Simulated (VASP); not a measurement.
A convergence study with VASP on BeS (zinc blende): one setting is varied, all else stays as given below, so the limit is that of these other settings.

```
CELL_PARAMETERS angstrom
      0.00000     2.43500     2.43500
      2.43500     0.00000     2.43500
      2.43500     2.43500     0.00000
ATOMIC_POSITIONS crystal
  Be 0.00000 0.00000 0.00000
  S  0.25000 0.25000 0.25000
```

Computed with PBE GGA, VASP's PBE PAW potentials (set 64) (plane waves; VASP). The tightest run used: 600 eV cut-off, 8×8×8 Γ-centred mesh, Gaussian smearing of 0.010 eV, potentials Be S.

Question: The settings run are ENCUT = 200; ENCUT = 300; ENCUT = 400; ENCUT = 500; ENCUT = 600. From which on does the highest Γ mode stay within 2 cm⁻¹ of the tightest run?

Answer: From ENCUT = 300 on: it is off by 0.6 there and by no more than 2 in any finer run, while ENCUT = 200 is off by 3.2.
```tsv
setting	mean ε∞	highest Γ mode (cm⁻¹)	plane waves	difference judged (cm⁻¹)
ENCUT = 200	5.25	556.9	200	3.2
ENCUT = 300	5.28	559.5	360	0.6
ENCUT = 400	5.29	559.8	544	0.3
ENCUT = 500	5.29	560.2	754	0.0
ENCUT = 600	5.29	560.2	982	0.0
```

Left out are rungs that failed or repeat a setting and relaxations that didn't move; long series are thinned to 24 rows.

The compound is BeS in the zinc blende structure. The cell was not relaxed at this level. The Γ modes are without LO–TO splitting, so the highest one listed is the transverse optical mode; the longitudinal one lies higher.
